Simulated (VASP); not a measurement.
# Li3Rh (P1) in VASP: single point with PBE

Aim: the single point of Li3Rh with PBE.

Program: VASP 6.6.1. These are calculated values, not measurements. Logs are shortened: lines on timing, memory, paths and dates and some standing lists are left out, and cuts for length are marked.

**1. The cell of the first run**

The typed cell holds 8 atoms: a = 2.749 Å, b = 2.750 Å, c = 18.865 Å, α = 89.96°, β = 90.22°, γ = 120.01°.

**2. Single point, PBE**

INCAR

```
SYSTEM = Li3Rh
ALGO = Normal
EDIFF = 1E-6
ENCUT = 750
GGA = PE
GGA_COMPAT = .False.
ISIF = 2
ISMEAR = 0
LASPH = .True.
LCHARG = .False.
LREAL = .False.
LWAVE = .False.
NBANDS = 34
NELM = 120
PREC = Accurate
SIGMA = 0.2
```

KPOINTS

```
k-points
0
Gamma
  12 12 2
  0 0 0
```

POSCAR

```
Li3Rh
1.0
    2.7487754260     -0.0007599114     -0.0053470880
   -1.3751206397      2.3819255968      0.0009926047
   -0.0370077746     -0.0144639084     18.8647167723
Li Rh
6 2
Direct
    0.6492031231      0.3089648448      0.3905302191
    0.6767540213      0.3512689333      0.8907238622
    0.6863152596      0.3528666766      0.1094782923
    0.6615468520      0.3186322569      0.6092608996
   -0.0112080602     -0.0044157652      0.2500227898
    0.0009375883      0.0080920533      0.7499878644
    0.0139437208      0.0175114094      0.0001083260
   -0.0108258382     -0.0195870758      0.4998877465
```

Potentials or basis: VASP PAW PBE potentials, release 64 (Li_sv, Rh_pv).

Started as:

```
$ cat potpaw_PBE.64/Li_sv/POTCAR potpaw_PBE.64/Rh_pv/POTCAR > POTCAR
$ mpirun -np 1 vasp_std > vasp.out
```

OUTCAR:

```text
SYSTEM = Li3Rh
   EDIFF = 1E-6
   ENCUT = 750
   GGA = PE
   ISIF = 2
   ISMEAR = 0
   LASPH = .True.
   LREAL = .False.
   NELM = 120
   PREC = Accurate

 ion  position               nearest neighbor table
   1  0.649  0.309  0.391-   8 2.60   8 2.60   8 2.61
   2  0.677  0.351  0.891-   7 2.60   7 2.60   7 2.61
   3  0.686  0.353  0.109-   7 2.60   7 2.60   7 2.61
   4  0.662  0.319  0.609-   8 2.60   8 2.61   8 2.61
   5  0.989  0.996  0.250-
   6  0.001  0.008  0.750-
   7  0.014  0.018  0.000-   2 2.60   3 2.60   3 2.60   2 2.60   3 2.61   2 2.61
   8  0.989  0.980  0.500-   4 2.60   1 2.60   1 2.60   4 2.61   4 2.61   1 2.61

  LATTYP: Found a triclinic cell.
 ALAT       =     2.7487807318
 B/A-ratio  =     1.0000728516
 C/A-ratio  =     6.8629550546
 COS(alpha) =     0.0032284349
 COS(beta)  =     0.0039067793
 COS(gamma) =     0.4994586468

  Lattice vectors:

 A1 = (  -2.7487754260,   0.0007599114,   0.0053470880)
 A2 = (  -1.3736547863,  -2.3811656854,   0.0043544833)
 A3 = (  -0.0370077746,  -0.0144639084,  18.8647167723)

Analysis of symmetry for initial positions (statically):
=====================================================================
 Subroutine PRICEL returns:
 Original cell was already a primitive cell.

 Routine SETGRP: Setting up the symmetry group for a
 triclinic supercell.

 Subroutine GETGRP returns: Found  1 space group operations
 (whereof  1 operations were pure point group operations)
 out of a pool of  2 trial point group operations.

The static configuration has the point symmetry C_1 .

Analysis of symmetry for dynamics (positions and initial velocities):
=====================================================================
 Subroutine PRICEL returns:
 Original cell was already a primitive cell.

 Routine SETGRP: Setting up the symmetry group for a
 triclinic supercell.

 Subroutine GETGRP returns: Found  1 space group operations
 (whereof  1 operations were pure point group operations)
 out of a pool of  2 trial point group operations.

The dynamic configuration has the point symmetry C_1 .

 Subroutine INISYM returns: Found  1 space group operations
 (whereof  1 operations are pure point group operations),
 and found     1 'primitive' translations

----------------------------------------------------------------------------------------

                                     Primitive cell

  volume of cell :     123.4942

  direct lattice vectors                    reciprocal lattice vectors
     2.748775426 -0.000759911 -0.005347088     0.363858137  0.210060283  0.000874854
    -1.375120640  2.381925597  0.000992605     0.000116709  0.419895638  0.000322170
    -0.037007775 -0.014463908 18.864716772     0.000103127  0.000037447  0.053009243

  length of vectors
     2.748780732  2.750368577 18.864758617     0.420141443  0.419895778  0.053009357

  position of ions in fractional coordinates (direct lattice)
     0.649203123  0.308964845  0.390530219
     0.676754021  0.351268933  0.890723862
     0.686315260  0.352866677  0.109478292
     0.661546852  0.318632257  0.609260900
     0.988791940  0.995584235  0.250022790
     0.000937588  0.008092053  0.749987864
     0.013943721  0.017511409  0.000108326
     0.989174162  0.980412924  0.499887747

  ion indices of the primitive-cell ions
   primitive index   ion index
                 1           1
                 2           2
                 3           3
                 4           4
                 5           5
                 6           6
                 7           7
                 8           8

----------------------------------------------------------------------------------------

 KPOINTS: k-points

Automatic generation of k-mesh.
 Grid dimensions read from file:
 generate k-points for:   12   12    2

 Generating k-lattice:

  Cartesian coordinates                     Fractional coordinates (reciprocal lattice)
     0.030321511  0.017505024  0.000072904     0.083333333  0.000000000  0.000000000
     0.000009726  0.034991303  0.000026848     0.000000000  0.083333333  0.000000000
     0.000051564  0.000018723  0.026504622     0.000000000 -0.000000000  0.500000000

  Length of vectors
     0.035011787  0.034991315  0.026504678

  Shift w.r.t. Gamma in fractional coordinates (k-lattice)
     0.000000000  0.000000000  0.000000000

 Subroutine IBZKPT returns following result:
 ===========================================

 Found    148 irreducible k-points:

 Following reciprocal coordinates:
            Coordinates               Weight
  0.000000  0.000000  0.000000      1.000000
  0.083333  0.000000  0.000000      2.000000
  0.166667  0.000000  0.000000      2.000000
  0.250000  0.000000  0.000000      2.000000
  0.333333 -0.000000 -0.000000      2.000000
  0.416667 -0.000000  0.000000      2.000000
[... 16 lines left out ...]
  0.250000  0.166667  0.000000      2.000000
  0.333333  0.166667 -0.000000      2.000000
 [... further k-points ...]
   k-points           NKPTS =    148   k-points in BZ     NKDIM =    148   number of bands    NBANDS=     34
   number of dos      NEDOS =    301   number of ions     NIONS =      8
   total plane-waves  NPLWV = 131712
   dimension x,y,z NGX =    28 NGY =   28 NGZ =  168
   dimension x,y,z NGXF=    56 NGYF=   56 NGZF=  336
   ions per type =               6   2
   NGX,Y,Z   is equivalent  to a cutoff of  16.93, 16.92, 14.81 a.u.
   NGXF,Y,Z  is equivalent  to a cutoff of  33.87, 33.85, 29.61 a.u.
 SYSTEM =  Li3Rh
   PREC   = accura    normal or accurate (medium, high low for compatibility)
   ISTART =      0    job   : 0-new  1-cont  2-samecut
   ICHARG =      2    charge: 1-file 2-atom 10-const
   ISPIN  =      1    spin polarized calculation?
   LNONCOLLINEAR =      F non collinear calculations
   LSORBIT =      F    spin-orbit coupling
   LASPH  =      T    aspherical Exc in radial PAW
   ENCUT  =  750.0 eV  55.12 Ry    7.42 a.u.   6.14  6.14 42.12*2*pi/ulx,y,z
   NELM   =    120;   NELMIN=  2; NELMDL= -5     # of ELM steps
   EDIFF  = 0.1E-05   stopping-criterion for ELM
   LREAL  =      F    real-space projection
   EDIFFG = 0.1E-04   stopping-criterion for IOM
   NSW    =      0    number of steps for IOM
   IBRION =     -1    ionic relax: 0-MD 1-quasi-New 2-CG
   NFREE  =      0    steps in history (QN), initial steepest desc. (CG)
   ISIF   =      2    stress and relaxation
   ISYM   =      2    0-nonsym 1-usesym 2-fastsym
   POTIM  = 0.5000    time-step for ionic-motion
   TEBEG  =    0.0;   TEEND  =   0.0 temperature during run
   PSTRESS=    0.0 pullay stress
   NELECT =      48.0000    total number of electrons
   NUPDOWN=      -1.0000    fix difference up-down
   EMIN   =  10.00;   EMAX   =-10.00  energy-range for DOS
   EFERMI =   0.00;   METHOD = LEGACY
   ISMEAR =     0;   SIGMA  =   0.20  broadening in eV -4-tet -1-fermi 0-gaus
   EFERMI_NEDOS =   21; number of points for ismear=-14 and -15
   IALGO  =     38    algorithm
   IMIX   =      4    mixing-type and parameters
     AMIX     =   0.40;   BMIX     =  1.00
     AMIX_MAG =   1.60;   BMIX_MAG =  1.00
  volume/ion in A,a.u.               =      15.44       104.17
  Fermi-wavevector in a.u.,A,eV,Ry     =   1.194739  2.257729 19.420976  1.427401
  Thomas-Fermi vector in A             =   2.330722
   LORBIT       =      0    0 simple, 1 ext, 2 COOP (PROOUT), +10 PAW based schemes
   GGA     = PE    functional components
   LHFCALC =     F    Hartree Fock is set to
   AEXX    =    0.0000 exact exchange contribution
   IVDW    =     0    specifies the selected vdW correction
   LEPSILON=     F    determine dielectric tensor
   LRPA    =     F    only Hartree local field effects (RPA)
 non-spin polarized calculation
 Gauss-broadening in eV      SIGMA  =   0.20
  energy-cutoff  :      750.00
  volume of cell :      123.49
 maximum number of plane-waves:      5805
 NGX is ok and might be reduce to    28
   NGX = 13   NGY = 13   NGZ = 85

 number of electron      47.9999996 magnetization

 Free energy of the ion-electron system (eV)
  ---------------------------------------------------
  ext. energy  EPLUGINS =         0.00000000
  ---------------------------------------------------
  free energy    TOTEN  =       -26.65384641 eV

  energy without entropy =      -26.56245046  energy(sigma->0) =      -26.60814843

 E-fermi :   3.4096     XC(G=0):  -9.0596

 val. band max:        3.3416054587   @ k =  -0.0833   0.1667   0.0000
 cond. band min:       3.4219524323   @ k =   0.0000   0.4167   0.0000
 fundamental gap:      0.0803469736
 Fermi energy:         3.4096379631

 k-point     1 :       0.0000    0.0000    0.0000
  band No.  band energies     occupation
      1     -42.9444      2.00000
      2     -42.9419      2.00000
      3     -42.3990      2.00000
      4     -42.3988      2.00000
      5     -42.3502      2.00000
      6     -42.3499      2.00000
[... 26 lines left out ...]
     33      10.6404      0.00000
     34      12.0386      0.00000

 k-point     2 :       0.0833    0.0000    0.0000
  band No.  band energies     occupation
      1     -42.9417      2.00000
      2     -42.9393      2.00000
      3     -42.3936      2.00000
      4     -42.3933      2.00000
      5     -42.3517      2.00000
      6     -42.3514      2.00000
[... 26 lines left out ...]
     33      10.6965      0.00000
     34      12.2076      0.00000

 k-point     3 :       0.1667    0.0000    0.0000
  band No.  band energies     occupation
      1     -42.9346      2.00000
      2     -42.9321      2.00000
      3     -42.3929      2.00000
      4     -42.3926      2.00000
      5     -42.3786      2.00000
      6     -42.3784      2.00000
[... 26 lines left out ...]
     33      10.8373      0.00000
     34      12.6762      0.00000
[... 704 lines left out ...]
 k-point    23 :       0.2500    0.1667    0.0000
  band No.  band energies     occupation
      1     -42.9115      2.00000
      2     -42.9090      2.00000
      3     -42.6069      2.00000
      4     -42.6066      2.00000
      5     -42.3995      2.00000
      6     -42.3992      2.00000
[... 26 lines left out ...]
     33      10.4639      0.00000
     34      10.6121      0.00000

 k-point    24 :       0.3333    0.1667   -0.0000
  band No.  band energies     occupation
      1     -42.9052      2.00000
      2     -42.9028      2.00000
      3     -42.6602      2.00000
      4     -42.6598      2.00000
      5     -42.4328      2.00000
      6     -42.4325      2.00000
[... 26 lines left out ...]
     33       9.0509      0.00000
     34       9.6869      0.00000

 [... further k-points ...]

------------------------ aborting loop because EDIFF is reached ----------------------------------------

  FORCE on cell =-STRESS in cart. coord.  units (eV):
  Direction    XX          YY          ZZ          XY          YZ          ZX
  --------------------------------------------------------------------------------------
  -------------------------------------------------------------------------------------
  Total       -0.0360041     -0.0573271     -0.0913026      0.0064127     -0.0090707     -0.0006417
  in kB       -0.4671065     -0.7437450     -1.1845331      0.0831966     -0.1176804     -0.0083254
  external PRESSURE =      -0.7984615 kB  Pullay stress =       0.0000000 kB

 VOLUME and BASIS-vectors are now :
 -----------------------------------------------------------------------------
  energy-cutoff  :      750.00
  volume of cell :      123.49
      direct lattice vectors                 reciprocal lattice vectors
     2.748775426 -0.000759911 -0.005347088     0.363858137  0.210060283  0.000874854
    -1.375120640  2.381925597  0.000992605     0.000116709  0.419895638  0.000322170
    -0.037007775 -0.014463908 18.864716772     0.000103127  0.000037447  0.053009243

 POSITION                                       TOTAL-FORCE (eV/Angst)
 -----------------------------------------------------------------------------------
      1.34520      0.72979      7.36408         0.002477      0.007098     -0.002313
      1.34424      0.82330     16.79998         0.001942     -0.002853     -0.004961
      1.39724      0.83840      2.06196        -0.004422     -0.003420      0.002781
      1.35774      0.74964     11.49031        -0.001088     -0.001621      0.004342
      1.33967      2.36704      4.71231         0.002560      0.000522     -0.000162
     -0.03631      0.00843     14.14831         0.001317     -0.001501      0.000281
      0.01424      0.04170      0.00199        -0.000273      0.002135     -0.001123
      1.35233      2.32729      9.42592        -0.002513     -0.000360      0.001155
 -----------------------------------------------------------------------------------
    total drift:                                0.000145     -0.000093     -0.000046

  FREE ENERGIE OF THE ION-ELECTRON SYSTEM (eV)
  ---------------------------------------------------
  free  energy   TOTEN  =       -26.6538464116 eV

  energy  without entropy=      -26.5624504569  energy(sigma->0) =      -26.60814843
```

Wall time 33 min (1 thread of Intel Xeon 8259CL, shared host); peak memory 0.94 GiB.

Results:

```yaml
Free_energy: -26.6538 eV
Pressure: -0.1 GPa
Largest_force: 0.008 eV/Å
Band_gap_on_the_k_mesh: zero (bands 24 and 25 overlap by 3.73 eV)
```

Forces in eV/Å, atoms in the order of the input:
```
Li   0.002  0.007 -0.002
Li   0.002 -0.003 -0.005
Li  -0.004 -0.003  0.003
Li  -0.001 -0.002  0.004
Li   0.003  0.001  0.000
Li   0.001 -0.002  0.000
Rh   0.000  0.002 -0.001
Rh  -0.003  0.000  0.001
```
